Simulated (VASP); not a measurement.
# Rh₁₂O: harmonic vibrations of an adsorbate, by atoms left free

Rh₁₂O, slab, 13 atoms in the cell. RPBE, harmonic vibrations; PAW potentials Rh_pv, O (PBE set).

| Atoms left free | Zero-point energy (eV) | Vibrational entropy at 298 K (meV/K) | Displaced cells | Ionic steps, all stages | Electronic steps, all stages | Time (s) |
|---|---|---|---|---|---|---|
| the adsorbate | 0.067 | 0.153 | 6 | 22 | 376 | 487 |
| the adsorbate and the three nearest surface atoms | 0.148 | 1.268 | 24 | 40 | 687 | 1220 |
| the adsorbate and four metal atoms around it | 0.174 | 1.670 | 30 | 46 | 790 | 1250 |

Limits: the slab is thin and the surface cell small, so the value carries both errors; the zero-point energy and the entropy count all atoms left free, so they grow with their number.

## Input of the first row

INCAR.step1:
```
  PREC = Accurate
  ENCUT = 400
  EDIFF = 1E-7
  ISMEAR = 1
  SIGMA = 0.1
  LREAL = False
  LASPH = True
  NELM = 100
  ALGO = Normal
  LWAVE = False
  LCHARG = False
  GGA = RP
  KPAR = 2
  IBRION = 2
  NSW = 100
  ISIF = 2
  EDIFFG = -0.01
  POTIM = 0.5
```

INCAR.step2, as INCAR.step1 but for:
```
- IBRION = 2
- NSW = 100
- ISIF = 2
- EDIFFG = -0.01
- POTIM = 0.5
+ IBRION = 5
+ NFREE = 2
+ POTIM = 0.015
+ NSW = 1
```

KPOINTS:
```
k-points
0
Gamma
  4 4 1
```

POSCAR.step1:
```
Rh12O
1.0
    5.3679304187      0.0000000000      0.0000000000
    2.6839652093      4.6487641083      0.0000000000
    0.0000000000      0.0000000000     19.5528968335
Rh O
12 1
Selective dynamics
Direct
    0.1666666667      0.1666666667      0.3068599017  F F F
    0.6666666667      0.1666666667      0.3068599017  F F F
    0.1666666667      0.6666666667      0.3068599017  F F F
    0.6666666667      0.6666666667      0.3068599017  F F F
   -0.1666666667      0.3333333333      0.4189378426  T T T
    0.3333333333      0.3333333333      0.4189378426  T T T
   -0.1666666667      0.8333333333      0.4189378426  T T T
    0.3333333333      0.8333333333      0.4189378426  T T T
    0.0000000000      0.0000000000      0.5310157836  T T T
    0.5000000000      0.0000000000      0.5310157836  T T T
    0.0000000000      0.5000000000      0.5310157836  T T T
    0.5000000000      0.5000000000      0.5310157836  T T T
    0.1666666667      0.1666666667      0.6019775168  T T T
```

POSCAR.step2:
```
Rh12O
1.0
    5.3679304187      0.0000000000      0.0000000000
    2.6839652093      4.6487641083      0.0000000000
    0.0000000000      0.0000000000     19.5528968335
Rh O
12 1
Selective dynamics
Direct
    0.1666666667      0.1666666667      0.3068599017  F F F
    0.6666666667      0.1666666667      0.3068599017  F F F
    0.1666666667      0.6666666667      0.3068599017  F F F
    0.6666666667      0.6666666667      0.3068599017  F F F
    0.8329429486      0.3335285256      0.4180294070  F F F
    0.3335285256      0.3335285256      0.4180294070  F F F
    0.8333333333      0.8333333333      0.4239406863  F F F
    0.3335285256      0.8329429486      0.4180294070  F F F
    0.0000561714      0.0000561714      0.5346574488  F F F
    0.4998876572      0.0000561714      0.5346574488  F F F
    0.0000561714      0.4998876572      0.5346574488  F F F
    0.5000000000      0.5000000000      0.5306079543  F F F
    0.1666666667      0.1666666667      0.6024805591  T T T
```

Commands (each step's output is kept before the next begins):
```
cat potpaw_PBE.64/Rh_pv/POTCAR potpaw_PBE.64/O/POTCAR > POTCAR
cp INCAR.step1 INCAR
cp POSCAR.step1 POSCAR
mpirun -np 8 vasp_std > vasp.out
# POSCAR: the relaxed cell, only the named atoms free
cp INCAR.step2 INCAR
cp POSCAR.step2 POSCAR
mpirun -np 8 vasp_std > vasp.out
```

VASP 6.6.1 took 487 s on 8 cores (Intel Xeon 6975P-C (Granite Rapids)), a shared host.
